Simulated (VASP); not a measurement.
OSZICAR of a VASP run on C (graphite):

OSZICAR:
```
       N       E                     dE             d eps       ncg     rms          rms(c)
DAV:   1     0.447064040286E+02    0.44706E+02   -0.84397E+03  1512   0.124E+03
DAV:   2    -0.395985535497E+02   -0.84305E+02   -0.76743E+02  2124   0.230E+02
DAV:   3    -0.432527322887E+02   -0.36542E+01   -0.36268E+01  1924   0.486E+01
DAV:   4    -0.432994765471E+02   -0.46744E-01   -0.46687E-01  1900   0.650E+00
DAV:   5    -0.433005077694E+02   -0.10312E-02   -0.10308E-02  1896   0.918E-01    0.940E+00
DAV:   6    -0.411178650725E+02    0.21826E+01   -0.22492E+00  1788   0.104E+01    0.536E+00
DAV:   7    -0.404473166109E+02    0.67055E+00   -0.22892E+00  1784   0.106E+01    0.141E+00
DAV:   8    -0.404486282255E+02   -0.13116E-02   -0.78190E-02  1732   0.196E+00    0.155E-01
DAV:   9    -0.404479800646E+02    0.64816E-03   -0.21425E-03  1896   0.371E-01    0.658E-02
DAV:  10    -0.404479736239E+02    0.64407E-05   -0.13361E-04  1944   0.898E-02    0.323E-02
DAV:  11    -0.404479719327E+02    0.16912E-05   -0.34059E-06  1900   0.166E-02    0.160E-03
DAV:  12    -0.404479718900E+02    0.42682E-07   -0.28398E-07  1364   0.422E-03
   1 F= -.40447972E+02 E0= -.40448015E+02  d E =-.404480E+02
       N       E                     dE             d eps       ncg     rms          rms(c)
DAV:   1    -0.404485376241E+02   -0.56569E-03   -0.15555E-02  1588   0.105E+00    0.778E-02
DAV:   2    -0.404482450084E+02    0.29262E-03   -0.39215E-04  1836   0.153E-01    0.432E-02
DAV:   3    -0.404481236107E+02    0.12140E-03   -0.39742E-04  1888   0.137E-01    0.116E-02
DAV:   4    -0.404481225475E+02    0.10632E-05   -0.13368E-05  1808   0.281E-02    0.443E-03
DAV:   5    -0.404481220438E+02    0.50370E-06   -0.11211E-06  1320   0.862E-03
   2 F= -.40448122E+02 E0= -.40448166E+02  d E =-.150154E-03
       N       E                     dE             d eps       ncg     rms          rms(c)
DAV:   1    -0.404482784463E+02   -0.15590E-03   -0.49729E-03  1576   0.591E-01    0.437E-02
DAV:   2    -0.404481856692E+02    0.92777E-04   -0.12476E-04  1808   0.864E-02    0.243E-02
DAV:   3    -0.404481471370E+02    0.38532E-04   -0.12623E-04  1860   0.772E-02    0.654E-03
DAV:   4    -0.404481467935E+02    0.34347E-06   -0.41599E-06  1788   0.157E-02
   3 F= -.40448147E+02 E0= -.40448190E+02  d E =-.174903E-03
       N       E                     dE             d eps       ncg     rms          rms(c)
DAV:   1    -0.404482326051E+02   -0.85468E-04   -0.10330E-03  1580   0.265E-01    0.220E-02
DAV:   2    -0.404482099670E+02    0.22638E-04   -0.30478E-05  1684   0.430E-02    0.115E-02
DAV:   3    -0.404482015387E+02    0.84282E-05   -0.27876E-05  1816   0.362E-02    0.279E-03
DAV:   4    -0.404482015215E+02    0.17292E-07   -0.50832E-07  1240   0.592E-03
   4 F= -.40448202E+02 E0= -.40448245E+02  d E =-.547279E-04
       N       E                     dE             d eps       ncg     rms          rms(c)
DAV:   1    -0.404486402684E+02   -0.43873E-03   -0.95599E-03  1544   0.802E-01    0.670E-02
DAV:   2    -0.404484324622E+02    0.20781E-03   -0.28153E-04  1640   0.131E-01    0.349E-02
DAV:   3    -0.404483550538E+02    0.77408E-04   -0.25742E-04  1780   0.110E-01    0.850E-03
DAV:   4    -0.404483549279E+02    0.12592E-06   -0.49520E-06  1708   0.180E-02
   5 F= -.40448355E+02 E0= -.40448399E+02  d E =-.208134E-03
       N       E                     dE             d eps       ncg     rms          rms(c)
DAV:   1    -0.404497485443E+02   -0.13935E-02   -0.38103E-02  1512   0.160E+00    0.134E-01
DAV:   2    -0.404489206343E+02    0.82791E-03   -0.11227E-03  1632   0.261E-01    0.697E-02
DAV:   3    -0.404486116947E+02    0.30894E-03   -0.10286E-03  1780   0.220E-01    0.170E-02
DAV:   4    -0.404486112037E+02    0.49107E-06   -0.19835E-05  1760   0.360E-02    0.125E-02
DAV:   5    -0.404486091265E+02    0.20771E-05   -0.31298E-06  1760   0.160E-02    0.973E-04
DAV:   6    -0.404486091474E+02   -0.20806E-07   -0.10025E-07  1028   0.303E-03
   6 F= -.40448609E+02 E0= -.40448653E+02  d E =-.462354E-03
       N       E                     dE             d eps       ncg     rms          rms(c)
DAV:   1    -0.404534594510E+02   -0.48503E-02   -0.15085E-01  1520   0.318E+00    0.266E-01
DAV:   2    -0.404501639911E+02    0.32955E-02   -0.44485E-03  1600   0.520E-01    0.139E-01
DAV:   3    -0.404489306961E+02    0.12333E-02   -0.41255E-03  1776   0.439E-01    0.342E-02
DAV:   4    -0.404489289656E+02    0.17305E-05   -0.79541E-05  1772   0.722E-02    0.256E-02
DAV:   5    -0.404489203180E+02    0.86475E-05   -0.12883E-05  1808   0.323E-02    0.216E-03
DAV:   6    -0.404489203987E+02   -0.80620E-07   -0.48847E-07  1180   0.647E-03
   7 F= -.40448920E+02 E0= -.40448965E+02  d E =-.773605E-03
```

Q: Which electronic solver shows in the log?

A: It is blocked Davidson (ALGO = Normal, or the opening steps of other solvers). The INCAR had ALGO = Normal.

Q: Can the final energy be trusted as converged?

A: Self-consistency was reached. It stopped with EDIFF = 1E-6, NELM = 100, NSW = 60 and EDIFFG = -0.02 after 7 ionic steps (LDA (Ceperley-Alder, Perdew-Zunger), plane waves, VASP's LDA PAW potentials (set 64)).

The compound is C in the graphite structure. This run relaxes it. Symmetry was kept, so distortions that lower it aren't found. The start is the result of an earlier pass.
